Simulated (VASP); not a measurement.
# Al24Cu in VASP: notebook

Runs on Al24Cu. Level: PBE. Tasks: single point.

All numbers are computed with VASP 6.6.1; they aren't measurements. Logs are shortened: lines on timing, memory, paths and dates and some standing lists are left out, and cuts for length are marked.

## (1) The cell of the first run

The cell holds a slab with vacuum, 25 atoms: a = 5.728 Å, b = 8.591 Å, c = 20.015 Å, α = 90.00°, β = 90.00°, γ = 60.00°.

## (2) Single point, PBE

INCAR

```
ALGO = Normal
EDIFF = 1E-6
ENCUT = 520
GGA = PE
ISIF = 2
ISMEAR = -1
LASPH = T
LCHARG = T
LELF = T
LREAL = Auto
LVHAR = T
LWAVE = F
NBANDS = 60
NELM = 100
PREC = Accurate
SIGMA = 0.1
```

KPOINTS

```
k-points
0
Gamma
  2 2 1
```

POSCAR

```
Al24Cu
1.0
    5.7275650000      0.0000000000      0.0000000000
    4.2956740000      7.4403250000      0.0000000000
    0.0000000000      0.0000000000     20.0148060000
Al Cu
24 1
Direct
    0.0000000000      0.0000000000      0.0499630000
    0.5000000000      0.0000000000      0.0499630000
    0.0000000000      0.3333333000      0.0499630000
    0.5000000000      0.3333333000      0.0499630000
    0.0000000000      0.6666667000      0.0499630000
    0.5000000000      0.6666667000      0.0499630000
    0.1718952284      0.1007054623      0.1713942902
    0.6705499160      0.1015650066      0.1718170154
    0.1659645693      0.4345626461      0.1710172092
    0.6742744976      0.4344391839      0.1714626352
    0.1694190573      0.7692495066      0.1707703210
    0.6723910264      0.7661959220      0.1718630993
   -0.1586848618      0.2087834454      0.2874940863
    0.3317806542      0.2104780748      0.2882810864
   -0.1644479452      0.5427828914      0.2915144138
    0.3354951206      0.5439020043      0.2869889171
   -0.1670487200      0.8793040778      0.2871144352
    0.3379480471      0.8773557707      0.2876371951
    0.0055892126     -0.0198701921      0.4066745808
    0.5067851729     -0.0217123097      0.4086402788
    0.0158974064      0.2994798425      0.4133900567
    0.5067442941      0.3093459998      0.4077450444
    0.0125834975      0.6504042456      0.4096320654
    0.4933740143      0.6513659416      0.4099243510
    0.8380571825      0.5378163927      0.4944838933
```

Potentials or basis: VASP PAW PBE potentials, release 64 (Al, Cu).

Run with:

```console
cat potpaw_PBE.64/Al/POTCAR potpaw_PBE.64/Cu/POTCAR > POTCAR
mpirun -np 1 vasp_std > vasp.out
```

OUTCAR:

```text
EDIFF = 1E-6
   ENCUT = 520
   GGA = PE
   ISIF = 2
   ISMEAR = -1
   LASPH = T
   LREAL = Auto
   NELM = 100
   PREC = Accurate

 ion  position               nearest neighbor table
   1  0.000  0.000  0.050-   3 2.86   5 2.86   6 2.86   4 2.86   2 2.86   2 2.86   7 2.91   8 2.94
                            11 2.97
   2  0.500  0.000  0.050-   4 2.86   6 2.86   5 2.86   3 2.86   1 2.86   1 2.86   8 2.92   7 2.93
                            12 3.00
   3  0.000  0.333  0.050-   1 2.86   2 2.86   4 2.86   4 2.86   6 2.86   5 2.86   9 2.89  10 2.92
                             7 2.98
   4  0.500  0.333  0.050-   2 2.86   1 2.86   3 2.86   3 2.86   5 2.86   6 2.86  10 2.92   9 2.94
                             8 2.99
   5  0.000  0.667  0.050-   1 2.86   2 2.86   6 2.86   6 2.86   4 2.86   3 2.86  11 2.90  12 2.93
                             9 2.98
   6  0.500  0.667  0.050-   2 2.86   1 2.86   5 2.86   5 2.86   3 2.86   4 2.86  12 2.92  11 2.92
                            10 2.98
   7  0.172  0.101  0.171-  14 2.84  13 2.84   9 2.85  11 2.85  10 2.86  18 2.86   8 2.86   8 2.87
                            12 2.87   1 2.91   2 2.93   3 2.98
   8  0.671  0.102  0.172-  17 2.84  13 2.84  11 2.86   7 2.86   7 2.87  10 2.87  14 2.87   9 2.88
                            12 2.88   2 2.92   1 2.94   4 2.99
   9  0.166  0.435  0.171-  10 2.82  12 2.84  16 2.85   7 2.85   8 2.88  14 2.88  11 2.89   3 2.89
[... 16 lines left out ...]
                            18 2.88  15 2.89  20 2.92  23 2.99
  18  0.338  0.877  0.288-  17 2.84  14 2.84  13 2.85  12 2.85  11 2.86   7 2.86  15 2.86  16 2.87
                            17 2.88  20 2.90  19 2.90  24 2.97
  19  0.006  0.980  0.407-  21 2.78  24 2.81  23 2.81  22 2.84  20 2.86  20 2.87  17 2.88  18 2.90
                            13 2.93
  20  0.507  0.978  0.409-  21 2.79  22 2.84  24 2.85  23 2.86  19 2.86  19 2.87  18 2.90  17 2.92
                            14 2.96
  21  0.016  0.299  0.413-  25 2.40  19 2.78  20 2.79  22 2.86  22 2.88  13 2.96  14 2.96  23 3.01
                            24 3.01  15 3.04
  22  0.507  0.309  0.408-  19 2.84  20 2.84  21 2.86  21 2.88  14 2.88  23 2.88  24 2.90  13 2.93
                            16 2.98
  23  0.013  0.650  0.410-  25 2.41  24 2.76  19 2.81  20 2.86  22 2.88  15 2.90  16 2.93  24 2.97
                            17 2.99  21 3.01
  24  0.493  0.651  0.410-  25 2.41  23 2.76  19 2.81  20 2.85  22 2.90  15 2.92  16 2.93  23 2.97
                            18 2.97  21 3.01
  25  0.838  0.538  0.494-  21 2.40  23 2.41  24 2.41

  LATTYP: Found a simple monoclinic cell.
 ALAT       =     5.7275650000
 B/A-ratio  =     3.4944703377
 C/A-ratio  =     1.3228756151
 COS(beta)  =    -0.1889822093

  Lattice vectors:

 A1 = (   5.7275650000,   0.0000000000,   0.0000000000)
 A2 = (   0.0000000000,   0.0000000000, -20.0148060000)
 A3 = (  -1.4318910000,   7.4403250000,   0.0000000000)

Analysis of symmetry for initial positions (statically):
=====================================================================
 Subroutine PRICEL returns:
[... 162 lines left out ...]
   EFERMI =   0.00;   METHOD = LEGACY
   ISMEAR =    -1;   SIGMA  =   0.10  broadening in eV -4-tet -1-fermi 0-gaus
   EFERMI_NEDOS =   21; number of points for ismear=-14 and -15
   IALGO  =     38    algorithm
   IMIX   =      4    mixing-type and parameters
     AMIX     =   0.40;   BMIX     =  1.00
     AMIX_MAG =   1.60;   BMIX_MAG =  1.00
  volume/ion in A,a.u.               =      34.12       230.23
  Fermi-wavevector in a.u.,A,eV,Ry     =   0.753003  1.422968  7.714677  0.567013
  Thomas-Fermi vector in A             =   1.850342
   LORBIT       =      0    0 simple, 1 ext, 2 COOP (PROOUT), +10 PAW based schemes
   GGA     = PE    functional components
   LHFCALC =     F    Hartree Fock is set to
   AEXX    =    0.0000 exact exchange contribution
   IVDW    =     0    specifies the selected vdW correction
   LEPSILON=     F    determine dielectric tensor
   LRPA    =     F    only Hartree local field effects (RPA)
 non-spin polarized calculation
  energy-cutoff  :      520.00
  volume of cell :      852.93
 maximum number of plane-waves:     22976
 NGX is ok and might be reduce to    48
   NGX = 21   NGY = 31   NGZ = 75

 number of electron      82.9999996 magnetization

 Free energy of the ion-electron system (eV)
  ---------------------------------------------------
  ext. energy  EPLUGINS =         0.00000000
  ---------------------------------------------------
  free energy    TOTEN  =       -87.45762549 eV

  energy without entropy =      -87.01607936  energy(sigma->0) =      -87.23685242

 E-fermi :   1.8275     XC(G=0):  -5.9354

 val. band max:        1.8021740405   @ k =   0.0000   0.5000   0.0000
 cond. band min:       1.9118717926   @ k =   0.5000  -0.0000   0.0000
 fundamental gap:      0.1096977522
 Fermi energy:         1.8274881712

 k-point     1 :       0.0000    0.0000    0.0000
  band No.  band energies     occupation
      1      -8.8044      2.00000
      2      -7.8213      2.00000
      3      -6.4053      2.00000
      4      -6.1666      2.00000
      5      -6.1516      2.00000
      6      -5.2269      2.00000
[... 213 lines left out ...]
     52       3.5579      0.00000
     53       3.5675      0.00000
 [bands above 53 left out]

------------------------ aborting loop because EDIFF is reached ----------------------------------------

  FORCE on cell =-STRESS in cart. coord.  units (eV):
  Direction    XX          YY          ZZ          XY          YZ          ZX
  --------------------------------------------------------------------------------------
  -------------------------------------------------------------------------------------
  Total      -17.0183971     -2.1751868      0.2477575      0.7657795     -0.1719559     -0.0502065
  in kB      -31.9680333     -4.0859573      0.4653975      1.4384706     -0.3230087     -0.0943098
  external PRESSURE =     -11.8628643 kB  Pullay stress =       0.0000000 kB

 VOLUME and BASIS-vectors are now :
 -----------------------------------------------------------------------------
  energy-cutoff  :      520.00
  volume of cell :      852.93
      direct lattice vectors                 reciprocal lattice vectors
     5.727565000  0.000000000  0.000000000     0.174594265 -0.100802054  0.000000000
     4.295674000  7.440325000  0.000000000     0.000000000  0.134402731  0.000000000
     0.000000000  0.000000000 20.014806000     0.000000000  0.000000000  0.049963012

 POSITION                                       TOTAL-FORCE (eV/Angst)
 -----------------------------------------------------------------------------------
      0.00000      0.00000      1.00000         0.033808      0.025360      0.026551
      2.86378      0.00000      1.00000        -0.032262      0.005769     -0.017970
      1.43189      2.48011      1.00000        -0.009475     -0.018783     -0.064327
      4.29567      2.48011      1.00000         0.023330      0.014850      0.040820
      2.86378      4.96022      1.00000        -0.028625      0.008567     -0.014797
      5.72757      4.96022      1.00000         0.015872      0.001636      0.009194
[... 17 lines left out ...]
      5.62389      4.84637      8.20456        -0.018171      0.011175     -0.034101
      7.11031      4.00153      9.89700        -0.005942      0.000169      0.052145
 -----------------------------------------------------------------------------------
    total drift:                                0.008926     -0.005349     -0.001760

  FREE ENERGIE OF THE ION-ELECTRON SYSTEM (eV)
  ---------------------------------------------------
  free  energy   TOTEN  =       -87.4576254893 eV

  energy  without entropy=      -87.0160793595  energy(sigma->0) =      -87.23685242
```

OSZICAR:

```text
N       E                     dE             d eps       ncg     rms          rms(c)
DAV:   1     0.307114708083E+03    0.30711E+03   -0.26035E+04   480   0.104E+03
DAV:   2    -0.635563467838E+02   -0.37067E+03   -0.34009E+03   544   0.184E+02
DAV:   3    -0.923317724201E+02   -0.28775E+02   -0.26585E+02   664   0.557E+01
[... 17 lines left out ...]
DAV:  21    -0.874575791567E+02   -0.93444E-04   -0.12549E-05   608   0.550E-02    0.117E-02
DAV:  22    -0.874576165268E+02   -0.37370E-04   -0.17938E-05   500   0.781E-02    0.258E-03
DAV:  23    -0.874576220633E+02   -0.55365E-05   -0.23774E-06   528   0.668E-03    0.390E-03
DAV:  24    -0.874576245341E+02   -0.24708E-05   -0.10115E-06   392   0.176E-02    0.911E-04
DAV:  25    -0.874576254893E+02   -0.95520E-06   -0.25913E-07   380   0.589E-03
   1 F= -.87457625E+02 E0= -.87236852E+02  d E =-.441546E+00
```

stdout:

```text
POSCAR found type information on POSCAR AlCu
 POSCAR found :  2 types and      25 ions
 scaLAPACK will be used
 LDA part: xc-table for (Slater+PW92), standard interpolation
 POSCAR, INCAR and KPOINTS ok, starting setup
 FFT: planning ... GRIDC
 FFT: planning ... GRID_SOFT
 FFT: planning ... GRID
 WAVECAR not read
 entering main loop
```

Run time: 5.7 min. Hardware: 1 thread of Intel Xeon 6975P-C (Granite Rapids), shared host; peak memory 0.88 GiB.

Results:

- Free energy: -87.4576 eV
- Largest force: 0.068 eV/Å
- Band gap on the k mesh: zero (an odd number of electrons rules out a gap without spin polarisation)

Forces on the atoms (eV/Å):
```
Al   0.034  0.025  0.027
Al  -0.032  0.006 -0.018
Al  -0.009 -0.019 -0.064
Al   0.023  0.015  0.041
Al  -0.029  0.009 -0.015
Al   0.016  0.002  0.009
Al   0.002 -0.007 -0.010
Al   0.006  0.000 -0.009
Al   0.008 -0.004 -0.007
Al  -0.007 -0.005  0.001
Al   0.001 -0.001 -0.005
Al  -0.001  0.002  0.000
Al  -0.002  0.004  0.010
Al  -0.001 -0.002  0.016
Al  -0.001 -0.001  0.006
Al   0.002 -0.011  0.014
Al  -0.003  0.003  0.004
Al   0.003  0.003  0.012
Al  -0.002 -0.011  0.006
Al   0.000 -0.007 -0.004
Al   0.007 -0.025 -0.016
Al  -0.007  0.013  0.012
Al   0.018  0.003 -0.026
Al  -0.018  0.011 -0.034
Cu  -0.006  0.000  0.052
```

Levels at points of the mesh, in eV from the Fermi level:
```
           k point  band 39  band 40  band 41  band 42  band 43  band 44  band 45  band 46
(0.00, 0.00, 0.00)    -0.85    -0.31    -0.28    -0.24    -0.09     0.16     0.24     0.56
(0.50, 0.00, 0.00)    -0.38    -0.25    -0.18     0.08     0.46     0.66     0.69     0.76
(0.00, 0.50, 0.00)    -0.97    -0.75    -0.32    -0.22    -0.10    -0.07    -0.03     0.19
(0.50, 0.50, 0.00)     0.15     0.21     0.24     0.37     0.40     0.60     0.63     0.83
```

Caveat: the k points lie up to 0.56 Å⁻¹ apart, too coarse for converged energies and pressures of a metal.

## (3) Single point, PBE

INCAR: that of step 2 with these lines changed.

```diff
@@ -7,6 +7,4 @@
 LASPH = T
-LCHARG = T
-LELF = T
+LCHARG = F
 LREAL = Auto
-LVHAR = T
 LWAVE = F
```

KPOINTS is that of step 2.

POSCAR

```
Al24Cu
1.0
    5.7275650000      0.0000000000      0.0000000000
    4.2956740000      7.4403250000      0.0000000000
    0.0000000000      0.0000000000     20.0148060000
Al Cu
24 1
Direct
    0.0000000000      0.0000000000      0.0499630124
    0.5000030554      0.0000000000      0.0499630124
    0.0000023532      0.3333322133      0.0499630124
    0.5000054086      0.3333322133      0.0499630124
    0.0000047063      0.6666644266      0.0499630124
    0.5000077617      0.6666644266      0.0499630124
    0.1797006187      0.1146858504      0.1692347155
    0.6416901034      0.1347118573      0.1758398258
    0.1704785955      0.4354782889      0.1718977441
    0.6620553749      0.4453165688      0.1743409354
    0.1307100637      0.7851269938      0.1789475251
    0.6801470422      0.7629102223      0.1754651032
   -0.1623406865      0.2134046564      0.2865428723
    0.3427278543      0.2020879464      0.2998330336
   -0.1579014865      0.5198697638      0.2906348430
    0.3654885534      0.5245604191      0.2902751093
   -0.1682591673      0.8650831785      0.2991835144
    0.3490319889      0.8688733355      0.2850889487
   -0.0103554501     -0.0217866827      0.4111106548
    0.4960507826     -0.0234801571      0.4159121003
    0.0144498043      0.2780792506      0.4135938165
    0.5164636879      0.2932533189      0.4170412644
    0.0097509358      0.6463830545      0.4124446672
    0.4827540927      0.6480227678      0.4090172046
    0.8571171342      0.5172892313      0.4945638744
```

Potentials or basis: VASP PAW PBE potentials, release 64 (Al, Cu).

Run with:

```console
cat potpaw_PBE.64/Al/POTCAR potpaw_PBE.64/Cu/POTCAR > POTCAR
mpirun -np 1 vasp_std > vasp.out
```

Wall time 5.3 min (1 thread of Intel Xeon 6975P-C (Granite Rapids), shared host); peak memory 0.89 GiB.

It converged, with:

```yaml
Free_energy: -86.8251 eV
Largest_force: 0.968 eV/Å
Band_gap_on_the_k_mesh: zero (an odd number of electrons rules out a gap without spin polarisation)
```

Forces on the atoms (eV/Å):
```
Al   0.016  0.008  0.182
Al   0.007 -0.066 -0.005
Al  -0.027  0.063 -0.037
Al   0.067  0.077 -0.007
Al   0.023  0.018  0.077
Al  -0.014  0.032  0.170
Al  -0.421 -0.342  0.260
Al   0.212 -0.940 -0.092
Al  -0.184  0.488  0.079
Al   0.119  0.127 -0.493
Al   0.363 -0.078 -0.437
Al  -0.234  0.202 -0.216
Al   0.103 -0.905  0.282
Al  -0.121 -0.027 -0.537
Al   0.596  0.499  0.350
Al  -0.620  0.412  0.166
Al   0.176  0.159 -0.494
Al  -0.249  0.270  0.465
Al   0.176 -0.423 -0.007
Al  -0.033 -0.437  0.062
Al   0.144  0.583  0.193
Al  -0.187  0.526  0.108
Al  -0.065 -0.186 -0.032
Al   0.368 -0.085  0.209
Cu  -0.217  0.026 -0.249
```

Levels at points of the mesh, in eV from the Fermi level:
```tsv
k point	band 39	band 40	band 41	band 42	band 43	band 44	band 45	band 46
(0.00, 0.00, 0.00)	-0.86	-0.32	-0.23	-0.16	-0.07	0.16	0.27	0.53
(0.50, 0.00, 0.00)	-0.34	-0.21	-0.16	0.14	0.40	0.59	0.70	0.72
(0.00, 0.50, 0.00)	-0.93	-0.64	-0.32	-0.26	-0.24	-0.11	-0.04	0.21
(0.50, 0.50, 0.00)	0.13	0.16	0.27	0.43	0.50	0.64	0.67	0.76
```

Caveat: the k points lie up to 0.56 Å⁻¹ apart, too coarse for converged energies and pressures of a metal.

## (4) Single point, PBE

INCAR

```
PREC = Accurate ; ENCUT = 520
EDIFF = 1E-6 ; ISMEAR = -1
SIGMA = 0.1 ; LREAL = Auto
LASPH = True ; NELM = 60
ALGO = Normal ; ISIF = 2
LWAVE = False ; LCHARG = False
GGA = PE ; NBANDS = 60
```

KPOINTS

```
Automatic mesh
0
Gamma
  2 2 1
```

POSCAR

```
Al24Cu
1.0
    5.7275650000      0.0000000000      0.0000000000
    4.2956740000      7.4403250000      0.0000000000
    0.0000000000      0.0000000000     20.0148060000
Al Cu
24 1
Direct
    0.0000000000      0.0000000000      0.0499630124
    0.5000030554      0.0000000000      0.0499630124
    0.0000023532      0.3333322133      0.0499630124
    0.5000054086      0.3333322133      0.0499630124
    0.0000047063      0.6666644266      0.0499630124
    0.5000077617      0.6666644266      0.0499630124
    0.1822808581      0.0960441916      0.1729569600
    0.6918944457      0.0843242735      0.2066220377
    0.1446502525      0.4242422206      0.1839388301
    0.6623888166      0.4204520636      0.1752102918
    0.1764862774      0.7325889662      0.1821601468
    0.6511088372      0.7613780312      0.1820052615
   -0.0920499955      0.1788362740      0.3041848120
    0.3471774347      0.2079344652      0.3135578731
   -0.1357166763      0.5018597978      0.3242649467
    0.3788829752      0.5069805418      0.3106700110
   -0.1565601737      0.8581211170      0.3158761569
    0.3478644403      0.8309717653      0.3149518412
    0.0037260529     -0.0359527306      0.4296069620
    0.5027068448     -0.0295148397      0.4466943122
    0.0049625904      0.2757137625      0.4543936124
    0.4811368538      0.3096504521      0.4335790215
    0.0060889926      0.6454691159      0.4356474902
    0.5192479696      0.6280908428      0.4424624451
    0.8217159874      0.5465890267      0.5275444588
```

Run with:

```console
cat potpaw_PBE.64/Al/POTCAR potpaw_PBE.64/Cu/POTCAR > POTCAR
mpirun -np 1 vasp_std > vasp.out
```

It took 5.5 min on 1 thread of Intel Xeon 6975P-C (Granite Rapids), shared host; peak memory 0.87 GiB.

Results (log left out):

```yaml
Free_energy: -86.3828 eV
Largest_force: 1.143 eV/Å
Band_gap_on_the_k_mesh: zero (an odd number of electrons rules out a gap without spin polarisation)
```

Forces on the atoms (eV/Å):
```
Al  -0.032 -0.041  0.170
Al   0.014 -0.005  0.075
Al   0.088 -0.082  0.050
Al  -0.081  0.028  0.138
Al  -0.006  0.012  0.120
Al  -0.081 -0.019  0.097
Al  -0.150 -0.327  0.111
Al  -0.280 -0.129 -1.101
Al   0.259 -0.009 -0.036
Al   0.045 -0.128  0.065
Al  -0.034  0.610 -0.059
Al   0.172  0.004  0.086
Al  -0.229  0.057  0.449
Al   0.011 -0.826  0.147
Al   0.010  0.637 -0.139
Al  -0.103  0.175 -0.125
Al  -0.398 -0.161 -0.151
Al   0.630  0.266 -0.179
Al   0.132  0.149  0.271
Al   0.016 -0.026 -0.206
Al   0.048  0.330  0.014
Al   0.126 -0.309  0.233
Al   0.183 -0.208  0.212
Al  -0.834  0.307 -0.442
Cu   0.493 -0.306  0.202
```

Levels at points of the mesh, in eV from the Fermi level:
```
           k point  band 37  band 38  band 39  band 40  band 41  band 42  band 43  band 44  band 45  band 46
(0.00, 0.00, 0.00)    -1.21    -0.77    -0.71    -0.56    -0.52    -0.03     0.11     0.24     0.24     0.45
(0.50, 0.00, 0.00)    -0.60    -0.47    -0.43    -0.17    -0.14     0.00     0.05     0.39     0.62     0.67
(0.00, 0.50, 0.00)    -1.52    -1.26    -0.93    -0.84    -0.70    -0.57    -0.49    -0.45    -0.33     0.26
(0.50, 0.50, 0.00)    -0.10     0.01     0.09     0.29     0.42     0.70     0.70     0.79     0.82     0.90
```

Caveat: the k points lie up to 0.56 Å⁻¹ apart, too coarse for converged energies and pressures of a metal.

## (5) The runs side by side

| cell | gap on the mesh (eV) | largest force (eV/Å) |
| --- | --- | --- |
| as given, atomic positions A | none | 0.07 |
| as given, atomic positions B | none | 0.97 |
| as given, atomic positions C | none | 1.14 |

Alike in all rows: task single point; level PBE; potentials or basis VASP PAW PBE potentials, release 64 (Al, Cu); no spin polarisation; k mesh 2 × 2 × 1; cutoff (eV) 520; smearing fermi-dirac 0.1 eV.

Caveats: all runs use coarse meshes.

Absolute energies hang on the potentials; compare differences alone.
